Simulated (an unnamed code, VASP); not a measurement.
**GeF2: VASP beside the unnamed code**

One calculation is typed for both programs; each brings its own data sets and cutoff. How far apart do they land? The cell is generated by rule, not measured, and may not be a known phase. The cell is taken from a series of runs on this material, whose earlier steps may have relaxed, scaled, displaced or heated it; both programs get it as it stands.

Main program and level: unnamed code; plane waves, with VASP 6.6.1 beside it; single point at PBEsol.

The structure was built from a prototype and need not be the compound's stable phase.

### 1. The structure

It takes space group P-3 (No. 147, trigonal). The conventional cell has a = 6.127 Å, b = 6.127 Å, c = 4.809 Å, α = 90.00°, β = 90.00°, γ = 120.00°. Ge has 6 F at 2.34 Å nearest. Nearest to Ge lie 3 F at 1.84 Å. Nearest to F lie 1 Ge at 1.84 Å. Farther neighbours and most contacts between anions are not listed.

### 2. The unnamed code: single point, PBEsol

The unnamed code runs on its default PAW (the set named soft_2) files.

A single point gives forces, pressure and levels at one fixed geometry, so differences don't come from the geometry; what else differs is listed under the comparison.

Contents of input.yaml:

```yaml
crystal:
  lattice:
    - [0.0, 0.0, 4.8089206362]
    - [5.3063266687, 3.0636091307, 0.0]
    - [-1.0e-10, 6.1272182612, 0.0]
  atoms:
    - { symbol: Ge, position: [9.04e-08, 0.3333333334, 0.3333333333] }
    - { symbol: Ge, position: [-0.0037396042, 0.6666658918, 0.6666674416] }
    - { symbol: Ge, position: [0.0037396494, 7.749e-07, 0.9999992251] }
    - { symbol: F, position: [0.2018228191, -0.0565360306, 0.446401548] }
    - { symbol: F, position: [0.2018223501, 0.4464015482, 0.610134737] }
    - { symbol: F, position: [0.2018225846, 0.6101262792, 0.9434678164] }
    - { symbol: F, position: [0.7981776499, 0.2202651184, 1.0565298781] }
    - { symbol: F, position: [0.7981771809, 0.7231985963, 0.2202651184] }
    - { symbol: F, position: [0.7981774154, 0.0565383361, 0.7232009018] }
kpoints:
  mp_grid: { grid: [6, 6, 6] }
hamiltonian:
  xc: pbesol
scf:
  occupations: { method: gaussian, width: 0.02 }
output:
  forces: true
  stress: true
  eigenvalues: true
```

Started as:

```console
$ dft run input.yaml --threads 4 --pin off --max-ram 7168MiB --backend cpu --events-out ev --progress --plain --runs-dir out
```

Numbers of over 12 decimals in the logs are rounded to 6 here.

The program printed:

```text
Warning: the atoms were moved onto the symmetric positions of the space group found under crystal.symmetry.tolerance 1.0e-5 (fractional; no operation is sought that the atoms, as they stand in a round, miss by more than twice it, and no atom is moved by as much as it), and the run uses the moved positions. Before a round's move an operation carried an atom to 5.23e-5 Å from where it should land, the largest such dist [...]
Engine: dft, x86_64-unknown-linux-gnu
Pseudopotentials: kind: paw
Pseudopotential: Ge, paw, valence charge 14, recommended cutoff 420 eV (normal), Ge.paw
Pseudopotential: F, paw, valence charge 7, recommended cutoff 420 eV (normal), F.paw
Functional definition: PBEsol
  exchange = pbesol_x
  correlation = pbesol_c
Crystal: 9 atoms, lattice volume = 156.353 Å³
Basis set: ecut = 420 eV, 3011 PW (Γ), exchange–correlation on 72×90×90 points (8 copies of the dense FFT grid, shifted against one another)
Bands: 51, of which v1, the nominal top of the filled ones, is band 42 counted from 1 (41 counted from 0)
Symmetry: 6 space group operations
Space group: P-3 (ITA 147), of the structure as read, at distance tolerance 5.4e-5 Å
k-points: 44 of 216
Non-local potential: Ge, projectors of the file, l = 0: 2, l = 1: 2, l = 2: 3, l = 3: 1
Non-local potential: F, projectors of the file, l = 0: 2, l = 1: 2, l = 2: 1
PAW form: soft (Blöchl's): semilocal exchange-correlation on the pseudo side does not see the compensation charge
PAW frozen core: Ge, regenerated for the run's functional, and the local potential with it (the file was generated under x = pbe(κ = 0.804, μ = 0.219515), c = pbe(β = 0.066725))
PAW frozen core: F, regenerated for the run's functional, and the local potential with it (the file was generated under x = pbe(κ = 0.804, μ = 0.219515), c = pbe(β = 0.066725))
PAW one-centre angular grid: Ge, 590 points (default); XC on 64 Gauss nodes
PAW one-centre angular grid: F, 110 points (default); XC on 64 Gauss nodes
Initial density: superposition of atomic densities (neutral atoms: chi_scale 0, normalization atom), corrected by the library's trained network
Initial wavefunctions: pseudopotential atomic-orbital guess
Functional: x = pbesol(κ = 0.804, μ = 0.123457), c = pbesol(β = 0.046)
SCF iter   1: F=—  HF=-17563.489606 eV  |F-HF|=—  |Δ(HF+E_count)|=         —  Δρ=1.01e-2  dr2=1.20e-1  ethr=1.77e-3  ⟨swp⟩=6.0  Hψ=8722  notcnv=0
preconditioner: auto → Resta (q_TF=auto, 2.460 Å⁻¹)  ε∞=2.9  [insulator: Δε(μ)=1.834 eV  Ē_g=19.755 eV  σ=0.020 eV  W_gap=1.00  n_scr=44 (ndim 8)  ℏωp=27.2 eV  f_vac=0.266  D(μ)=0.00/eV (n_scr^D=0)  ε∞_Penn≈2.9]
SCF iter   2: F=—  HF=-17563.460515 eV  |F-HF|=—  |Δ(HF+E_count)|=   2.91e-2  Δρ=2.89e-3  dr2=1.63e-2  ethr=1.42e-4  ⟨swp⟩=2.0  Hψ=3619  notcnv=0  defer=174
SCF iter   3: F=—  HF=-17563.457819 eV  |F-HF|=—  |Δ(HF+E_count)|=   2.70e-3  Δρ=1.31e-3  dr2=4.86e-3  ethr=1.94e-5  ⟨swp⟩=2.0  Hψ=2969  notcnv=0  defer=130
automatic band count: iteration 3 solves 50 bands in place of 51: the levels show a gap, and the empty bands left out lie too high to hold charge; the band table lists the bands solved (type scf.n_extra_bands for more)
SCF iter   4: F=—  HF=-17563.457773 eV  |F-HF|=—  |Δ(HF+E_count)|=   4.59e-5  Δρ=6.66e-4  dr2=1.16e-3  ethr=5.79e-6  ⟨swp⟩=2.0  Hψ=4026  notcnv=0  defer=130
SCF iter   5: F=—  HF=-17563.457680 eV  |F-HF|=—  |Δ(HF+E_count)|=   9.28e-5  Δρ=1.66e-4  dr2=1.05e-4  ethr=1.38e-6  ⟨swp⟩=2.0  Hψ=3946  notcnv=0  defer=130
SCF iter   6: F=—  HF=-17563.457754 eV  |F-HF|=—  |Δ(HF+E_count)|=   7.38e-5  Δρ=3.65e-5  dr2=4.96e-6  ethr=1.25e-7  ⟨swp⟩=2.0  Hψ=3000  notcnv=0  defer=130
SCF iter   7: F=—  HF=-17563.457843 eV  |F-HF|=—  |Δ(HF+E_count)|=   8.90e-5  Δρ=7.17e-6  dr2=1.27e-7  ethr=5.90e-9  ⟨swp⟩=2.0  Hψ=2994  notcnv=0  defer=130
SCF iter   8: F=-17563.457844 eV  HF=-17563.457844 eV  |F-HF|=3.85e-8  |Δ(HF+E_count)|=   3.94e-7  Δρ=4.05e-6  dr2=1.91e-8  ethr=1.19e-10  ⟨swp⟩=8.9  Hψ=9552  notcnv=0
SCF 1 converged in 8 iterations: F = -17563.457844 eV  dr2 = 1.91e-8
  greatest PAW one-centre occupation: 0.999 electrons in one spin orbital (limit 2), on the Ge atom at site 2 (counted from 0), in its partial waves of l = 2
SCF converged after 8 iterations
Free energy (F): -17563.457844 eV
Harris-Foulkes:  -17563.457844 eV  (|F-HF|=3.85e-8)
Internal energy: -17563.457844 eV  (E = F + TS)
E sigma→0 (E₀):  -17563.457844 eV
Fermi energy:    3.771360 eV
--- Per-component energies (eV) ---
  E_band       = -947.417550
  E_kinetic    = 1563.654567
  E_local      = -12946.432900  (includes V_loc(G=0)·N_el)
  E_nonlocal   = 1689.925600
  E_hartree    = 5421.982615
  E_xc         = -693.354693
  E_vxc        = -797.376517  (∫ρ·V_xc dr)
  E_paw        = -7081.449935  (= ΣΔE_a)
  E_vpaw       = -1301.161916  (= ΣTr[D̂ρ^β])
  E_aug_tail   = 0.012548  (compensation charges beyond the density's cutoff)
  E_ewald      = -5520.804110
  E_core_change = 3.008464  (= ΣΔE_core)
  E_smearing   = -0.000000  (= −TS)
  E_closure    = -0.000000  (closes the sum)
  Σ components = -17563.457844   (vs F -17563.457844, Δ=0.00e0)
--- Forces (eV/Å), atoms counted from 1 ---
  atom   1  Ge     0.00000000     0.00000000    -0.00000000
  atom   2  Ge    -0.00000000    -0.00000000    -2.32423040
  atom   3  Ge     0.00000000     0.00000000     2.32423040
  atom   4  F      1.13702405     0.05163993     0.68283418
  atom   5  F     -0.52379053    -1.01051168     0.68283418
  atom   6  F     -0.61323352     0.95887175     0.68283418
  atom   7  F      0.52379053     1.01051168    -0.68283418
  atom   8  F     -1.13702405    -0.05163993    -0.68283418
  atom   9  F      0.61323352    -0.95887175    -0.68283418
  max |Σ_I F_I| component: 2.22e-16 eV/Å
--- Stress (GPa, compression-positive) ---
        4.598912      -0.000000       0.000000
        0.000000       4.598912       0.000000
        0.000000       0.000000       4.240641
  P = ⅓ Tr σ = 4.4795 GPa (44.795 kbar)
--- Band table (eV; the first three rows and the last of 44) ---
  k-point 0: bands = [... 38 lower, -0.8405, 0.0197, 2.1503, 2.8547, 5.4384, 6.8533, 6.8533, 8.7388, ... 4 higher]
  k-point 1: bands = [... 38 lower, -0.8053, 0.2270, 2.1456, 2.8255, 5.5410, 6.7686, 6.8550, 8.7833, ... 4 higher]
  k-point 2: bands = [... 38 lower, -0.7521, 0.5685, 2.1896, 2.7337, 5.7481, 6.6099, 6.8858, 8.4284, ... 4 higher]
  k-point 43: bands = [... 38 lower, -0.7639, 0.7883, 2.6847, 2.6847, 5.1478, 6.7437, 6.7437, 8.4510, ... 4 higher]
```

It took 4.2 s on 4 threads of AMD EPYC 7R13 (Zen 3), shared host; peak memory 0.66 GiB.

The run ends at a pressure of 4.48 GPa, with forces up to 2.3 eV/Å.

### 3. VASP: single point, PBEsol

The same cell, functional, mesh and smearing now go to VASP, with its own data sets and cutoff.

Lines of VASP's logs that name or quote its potential files are left out.

Contents of INCAR:

```
SYSTEM = GeF2
PREC = Accurate
ENCUT = 600
EDIFF = 1E-06
NELM = 120
ISMEAR = 0
SIGMA = 0.02
LREAL = .FALSE.
ALGO = Normal
GGA = PS
NBANDS = 52
LORBIT = 11
LWAVE = .FALSE.
LCHARG = .FALSE.
ISIF = 2
LASPH = .TRUE.
GGA_COMPAT = .FALSE.
EFERMI = MIDGAP
KPAR = 2
```

Contents of POSCAR:

```
GeF2
1.0
    0.0000000000      0.0000000000      4.8089206362
    5.3063266687      3.0636091307      0.0000000000
   -0.0000000001      6.1272182612      0.0000000000
Ge F
3 6
Direct
    0.0000000904      0.3333333334      0.3333333333
    0.9962604636      0.6666666667      0.6666666666
    0.0037397172      0.0000000001      1.0000000000
    0.2018226750      0.9434651666      0.4464030003
    0.2018226750      0.4464030004      0.6101318332
    0.2018226750      0.6101318333      0.9434651665
    0.7981775058      0.2202636664      0.0565348334
    0.7981775058      0.7232015002      0.2202636663
    0.7981775058      0.0565348335      0.7232015001
```

Contents of KPOINTS:

```
Automatic mesh
0
Gamma
6 6 6
0 0 0
```

The projector-augmented-wave data sets are Ge_d and F (PBE family, release 64).

Started as:

```console
$ mpirun -np 2 vasp_std
```

The program printed:

```text
[banner, memory and clock lines left out]
running    2 mpi-ranks, on    1 nodes
 distrk:  each k-point on    1 cores,    2 groups
 distr:  one band on    1 cores,    1 groups

 POSCAR found type information on POSCAR GeF
 POSCAR found :  2 types and       9 ions
|                                                                             |
|               ----> ADVICE to this user running VASP <----                  |
|                                                                             |
|     You enforced a specific xc type in the INCAR file but a different       |
|     [... a line on the potential file left out ...]
|     I HOPE YOU KNOW WHAT YOU ARE DOING!                                     |
|                                                                             |

 LDA part: xc-table for (Slater+PW92), standard interpolation
 POSCAR, INCAR and KPOINTS ok, starting setup
 FFT: planning ... GRIDC
 FFT: planning ... GRID_SOFT
 FFT: planning ... GRID
 WAVECAR not read
 entering main loop
       N       E                     dE             d eps       ncg     rms          rms(c)
DAV:   1     0.134265135924E+04    0.13427E+04   -0.43168E+04  6264   0.385E+03
DAV:   2     0.240321995848E+03   -0.11023E+04   -0.10389E+04  5056   0.119E+03
DAV:   3    -0.204022095814E+02   -0.26072E+03   -0.25405E+03  5008   0.292E+02
DAV:   4    -0.466106084295E+02   -0.26208E+02   -0.25953E+02  5368   0.106E+02
DAV:   5    -0.474288697827E+02   -0.81826E+00   -0.81582E+00  5156   0.195E+01    0.116E+01
DAV:   6    -0.437110304403E+02    0.37178E+01   -0.11727E+01  6260   0.454E+01    0.460E+00
DAV:   7    -0.436466266130E+02    0.64404E-01   -0.13669E+00  5668   0.105E+01    0.270E+00
DAV:   8    -0.435899833781E+02    0.56643E-01   -0.32159E-01  6884   0.713E+00    0.607E-01
DAV:   9    -0.435913435780E+02   -0.13602E-02   -0.86880E-02  6688   0.344E+00    0.213E-01
DAV:  10    -0.435936667039E+02   -0.23231E-02   -0.10860E-02  5164   0.786E-01    0.115E-01
DAV:  11    -0.435944221770E+02   -0.75547E-03   -0.15915E-03  5032   0.513E-01    0.321E-02
DAV:  12    -0.435945003996E+02   -0.78223E-04   -0.15220E-04  5652   0.185E-01    0.140E-02
DAV:  13    -0.435945266952E+02   -0.26296E-04   -0.34178E-05  5356   0.492E-02    0.397E-03
DAV:  14    -0.435945298407E+02   -0.31454E-05   -0.42348E-06  4596   0.351E-02    0.280E-03
DAV:  15    -0.435945302278E+02   -0.38712E-06   -0.22668E-06  3940   0.113E-02
   1 F= -.43594530E+02 E0= -.43594530E+02  d E =0.000000E+00
```

Hardware: 2 MPI ranks of Intel Xeon Platinum 8488C (Sapphire Rapids), shared host.

Parts of OUTCAR (step 3):

```text
ion  position               nearest neighbor table
   1  0.000  0.333  0.333-   4 2.34   8 2.34   9 2.34   6 2.34   7 2.34   5 2.34
   2  0.996  0.667  0.667-   5 1.84   4 1.84   6 1.84
   3  0.004  0.000  0.000-   7 1.84   8 1.84   9 1.84
   4  0.202  0.943  0.446-   2 1.84   1 2.34
   5  0.202  0.446  0.610-   2 1.84   1 2.34
   6  0.202  0.610  0.943-   2 1.84   1 2.34
   7  0.798  0.220  0.057-   3 1.84   1 2.34
   8  0.798  0.723  0.220-   3 1.84   1 2.34
   9  0.798  0.057  0.723-   3 1.84   1 2.34

  LATTYP: Found a hexagonal cell.
 ALAT       =     6.1272182612
 C/A-ratio  =     0.7848456561

 Subroutine GETGRP returns: Found  6 space group operations
 (whereof  3 operations were pure point group operations)

The static configuration has the point symmetry C_3 .
 The point group associated with its full space group is S_6 .

 Found     44 irreducible k-points:

   k-points           NKPTS =     44   k-points in BZ     NKDIM =     44   number of bands    NBANDS=     52

   dimension x,y,z NGX =    40 NGY =   50 NGZ =   50
   dimension x,y,z NGXF=    80 NGYF=  100 NGZF=  100

   ENCUT  =  600.0 eV  44.10 Ry    6.64 a.u.   9.60 12.24 12.24*2*pi/ulx,y,z

   NELECT =      84.0000    total number of electrons

 k-points in reciprocal lattice and weights: Automatic mesh
   0.00000000  0.00000000  0.00000000       0.005
   0.16666667  0.00000000  0.00000000       0.009
   0.33333333  0.00000000  0.00000000       0.009
   0.50000000  0.00000000  0.00000000       0.005
   0.00000000  0.16666667 -0.00000000       0.028
   0.16666667  0.16666667 -0.00000000       0.028
   0.16666667  0.16666667  0.16666667       0.028
   0.33333333  0.16666667 -0.00000000       0.028
   0.33333333  0.16666667  0.16666667       0.028
[...]
0.33333333  0.33333333 -0.33333333       0.009
   0.50000000 -0.33333333  0.33333333       0.009

 average (electrostatic) potential at core
       1 -79.2774       2 -77.2176       3 -77.2176       4 -78.9119       5 -78.9119
       6 -78.9119       7 -78.9119       8 -78.9119       9 -78.9119

 E-fermi :   1.2472

 k-point     1 :       0.0000    0.0000    0.0000
  band No.  band energies     occupation
    ...
     38      -3.3712      2.00000
     39      -3.3712      2.00000
     40      -2.5164      2.00000
     41      -0.3727      2.00000
     42       0.3386      2.00000
     43       2.9032      0.00000
     44       4.3152      0.00000
     45       4.3152      0.00000
     46       6.1999      0.00000
     47       6.1999      0.00000
    ...

 k-point     2 :       0.1667    0.0000    0.0000
  band No.  band energies     occupation
    ...
     38      -3.3590      2.00000
     39      -3.3590      2.00000
     40      -2.4163      2.00000
     41      -0.3081      2.00000
     42       0.3548      2.00000
     43       2.6847      0.00000
     44       4.3563      0.00000
     45       4.3563      0.00000
     46       6.2407      0.00000
     47       6.2407      0.00000
    ...

 k-point     3 :       0.3333    0.0000    0.0000
  band No.  band energies     occupation
    ...
     38      -3.3417      2.00000
     39      -3.3417      2.00000
     40      -2.2553      2.00000
     41      -0.1525      2.00000
     42       0.3830      2.00000
     43       2.2896      0.00000
     44       4.4401      0.00000
     45       4.4401      0.00000
     46       6.3266      0.00000
     47       6.3266      0.00000
    ...

  Total        4.5164503      4.5164503      4.0160367      0.0000001      0.0000000      0.0000000
  in kB       46.2810151     46.2810151     41.1531714      0.0000015      0.0000000      0.0000000
  external PRESSURE =      44.5717338 kB  Pullay stress =       0.0000000 kB

  energy-cutoff  :      600.00
  volume of cell :      156.35
      direct lattice vectors                 reciprocal lattice vectors
     0.000000000  0.000000000  4.808920636     0.000000000  0.000000000  0.207946871
     5.306326669  3.063609131  0.000000000     0.188454285  0.000000000  0.000000000
    -0.000000000  6.127218261  0.000000000    -0.094227143  0.163206199  0.000000000

 POSITION                                       TOTAL-FORCE (eV/Angst)
 -----------------------------------------------------------------------------------
      1.76878      3.06361      0.00000        -0.000000      0.000000     -0.000000
      3.53755      6.12722      4.79094        -0.000000      0.000000     -2.432667
      0.00000      0.00000      0.01798        -0.000000      0.000000      2.432667
      5.00633      5.62562      0.97055         1.186958      0.034331      0.720088
      2.36876      5.10602      0.97055        -0.563747     -1.045101      0.720088
      3.23756      7.65002      0.97055        -0.623210      1.010770      0.720088
      1.16879      1.02120      3.83837         0.563747      1.045101     -0.720088
      3.83754      3.56521      3.83837        -1.186958     -0.034331     -0.720088
      0.29999      4.60441      3.83837         0.623210     -1.010770     -0.720088
 -----------------------------------------------------------------------------------
    total drift:                               -0.000001      0.000001      0.000031

  FREE ENERGIE OF THE ION-ELECTRON SYSTEM (eV)
  ---------------------------------------------------
  free  energy   TOTEN  =       -43.5945302278 eV

  energy  without entropy=      -43.5945302278  energy(sigma->0) =      -43.59453023

 total charge
# of ion       s       p       d       tot
------------------------------------------
    1        1.462   0.358  10.026  11.846
    2        1.314   0.822  10.184  12.320
    3        1.314   0.822  10.184  12.320
    4        1.742   4.333   0.000   6.074
    5        1.742   4.333   0.000   6.074
    6        1.742   4.333   0.000   6.074
    7        1.742   4.333   0.000   6.074
    8        1.742   4.333   0.000   6.074
    9        1.742   4.333   0.000   6.074
--------------------------------------------------
tot         14.540  27.997  30.393  72.931

[... 3 further parts left out ...]
```

The run ends at a pressure of 4.46 GPa, with forces up to 2.4 eV/Å.

### 4. Comparison

Known differences besides the potentials themselves: the cutoff is 420 eV in the unnamed code and 600 eV in VASP; the unnamed code makes its cores anew for this functional, VASP keeps those of its PBE data sets. Total energies have different zeros and are not compared.

Compared:

| quantity | unnamed code | VASP | difference |
| --- | --- | --- | --- |
| pressure (GPa) | 4.48 | 4.46 | +0.02 |
| gap on the k mesh (eV) | 1.724 | 1.709 | +0.015 |

Forces (eV/Å; atoms numbered as in POSCAR):

| atom | unnamed code x, y, z | VASP x, y, z |
| --- | --- | --- |
| Ge1 | 0.000, 0.000, 0.000 | 0.000, 0.000, 0.000 |
| Ge2 | 0.000, 0.000, -2.324 | 0.000, 0.000, -2.433 |
| Ge3 | 0.000, 0.000, 2.324 | 0.000, 0.000, 2.433 |
| F4 | 1.137, 0.052, 0.683 | 1.187, 0.034, 0.720 |
| F5 | -0.524, -1.011, 0.683 | -0.564, -1.045, 0.720 |
| F6 | -0.613, 0.959, 0.683 | -0.623, 1.011, 0.720 |
| F7 | 0.524, 1.011, -0.683 | 0.564, 1.045, -0.720 |
| F8 | -1.137, -0.052, -0.683 | -1.187, -0.034, -0.720 |
| F9 | 0.613, -0.959, -0.683 | 0.623, -1.011, -0.720 |

The forces differ by 42 meV/Å r.m.s., which is 4.6 % of the r.m.s. force of 0.93 eV/Å (both taken over all components). A gap on the mesh is an upper bound, since the band edges may lie between its points.

(Part 1 of 2 ends here.)

[Lines on the potential files, build, host, timing and source positions are cut from VASP's logs without a mark.]

[Logs are printed without paths, hosts, clocks, repeated set-up lines and the standing remarks that a program may print on its own settings, such as how far it seeks lower states.]

[Hosts, paths, dates, database ids (printed as entryN), source tags and the programs' standing remarks are cut or masked in the printed files.]
